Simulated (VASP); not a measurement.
A run of VASP 6.6.1 is set up as follows.

File POSCAR:

```
Li16SO7
1.0
    0.0000000000      4.6100000000      4.6100000000
    4.6100000000      0.0000000000      4.6100000000
    4.6100000000      4.6100000000      0.0000000000
Li S O
16 1 7
Direct
    0.1356771974      0.1356771974      0.1356771974
    0.1356771974      0.1356771974      0.5929684079
    0.1356771974      0.5929684079      0.1356771974
    0.1327988249      0.6224003917      0.6224003917
    0.5929684079      0.1356771974      0.1356771974
    0.6224003917      0.1327988249      0.6224003917
    0.6224003917      0.6224003917      0.1327988249
    0.6224003917      0.6224003917      0.6224003917
    0.3775996083      0.3775996083      0.3775996083
    0.3775996083      0.3775996083      0.8672011751
    0.3775996083      0.8672011751      0.3775996083
    0.4070315921      0.8643228026      0.8643228026
    0.8672011751      0.3775996083      0.3775996083
    0.8643228026      0.4070315921      0.8643228026
    0.8643228026      0.8643228026      0.4070315921
    0.8643228026      0.8643228026      0.8643228026
    0.0000000000      0.0000000000      0.0000000000
    0.0000000000      0.0000000000      0.5000000000
    0.0000000000      0.5000000000      0.0000000000
    0.0000000000      0.5000000000      0.5000000000
    0.5000000000      0.0000000000      0.0000000000
    0.5000000000      0.0000000000      0.5000000000
    0.5000000000      0.5000000000      0.0000000000
    0.5000000000      0.5000000000      0.5000000000
```

The input INCAR.step1:

```
SYSTEM = Li16SO7
  ALGO = Normal
  EDIFF = 1E-4
  ENCUT = 520
  GGA = PE
  ISMEAR = -1
  LASPH = .TRUE.
  LCHARG = .FALSE.
  LREAL = Auto
  LWAVE = .TRUE.
  NBANDS = 66
  NELM = 80
  PREC = Accurate
  SIGMA = 0.01
```

File INCAR.step2:

```
SYSTEM = Li16SO7
  ALGO = Normal
  EDIFF = 1E-8
  ENCUT = 520
  ISIF = 2
  ISMEAR = -1
  ISTART = 1
  LASPH = .TRUE.
  LCHARG = .FALSE.
  LEFG = .TRUE.
  LMIXTAU = .TRUE.
  LREAL = Auto
  LWAVE = .FALSE.
  METAGGA = R2SCAN
  NBANDS = 66
  NELM = 80
  PREC = Accurate
  SIGMA = 0.01
```

Contents of KPOINTS:

```
k-points
0
G
  4 4 4
  0 0 0
```

Potentials or basis: VASP PAW PBE potentials, release 64 (Li_sv, S, O).

Run with:

```sh
$ cat potpaw_PBE.64/Li_sv/POTCAR potpaw_PBE.64/S/POTCAR potpaw_PBE.64/O/POTCAR > POTCAR
$ cp INCAR.step1 INCAR
$ mpirun -np 1 vasp_std > vasp.out
$ cp INCAR.step2 INCAR
$ mpirun -np 1 vasp_std > vasp.out
```

Estimate the band gap on the k mesh.

4.53 eV, direct.

Predict the largest force.

0.009 eV/Å.

Forces in eV/Å, atoms in the order of the input:
```
Li   0.005  0.005  0.005
Li  -0.005 -0.005  0.005
Li  -0.005  0.005 -0.005
Li   0.005 -0.005 -0.005
Li   0.005 -0.005 -0.005
Li  -0.005  0.005 -0.005
Li  -0.005 -0.005  0.005
Li   0.005  0.005  0.005
Li  -0.005 -0.005 -0.005
Li   0.005  0.005 -0.005
Li   0.005 -0.005  0.005
Li  -0.005  0.005  0.005
Li  -0.005  0.005  0.005
Li   0.005 -0.005  0.005
Li   0.005  0.005 -0.005
Li  -0.005 -0.005 -0.005
S    0.000  0.000  0.000
O    0.000  0.000  0.000
O    0.000  0.000  0.000
O    0.000  0.000  0.000
O    0.000  0.000  0.000
O    0.000  0.000  0.000
O    0.000  0.000  0.000
O    0.000  0.000  0.000
```

Caveat: the PAW data sets were made with another functional, which shifts forces and pressure a little. r2SCAN opens gaps a little over a GGA but as a rule still falls short of measured ones.

Timing: the VASP run behind this (24 atoms in its input) took 21 min (wall time) on one MPI rank of AMD EPYC 7R43 (Zen 3). The host was shared with other jobs.
